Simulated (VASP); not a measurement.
Consider the following.

```xyz
1
Lattice="0.0000 1.9929 1.9929 1.9830 0.0099 1.9830 1.9830 1.9830 0.0099" Properties=species:S:1:pos:R:3 pbc="T T T"
Pt     0.0000     0.0000     0.0000
```

The numbers are results of PBE GGA, VASP's PBE PAW potentials (set 64) (plane waves; VASP), not measurements. Run with 480 eV cut-off, 14×14×14 Γ-centred mesh, first-order Methfessel-Paxton smearing of 0.10 eV, potentials Pt.

Unless said otherwise, spin-orbit coupling is left out, though it shifts the bands of the heavy elements here.

Q: What does the run give for the energy per atom (σ→0), band gap (on the k-mesh) with the smallest direct gap where there is one?

A: 
```
Item                                                         Value
------------------------  ----------------------------------------
band gap (on the k-mesh)  none (metal, semimetal or under 0.01 eV)
energy per atom (σ→0)                               -6.105 eV/atom
```

Only differences to runs with the same potentials and settings are physical.

The compound is Pt in the fcc structure. This cell was strained or had an atom moved on purpose.
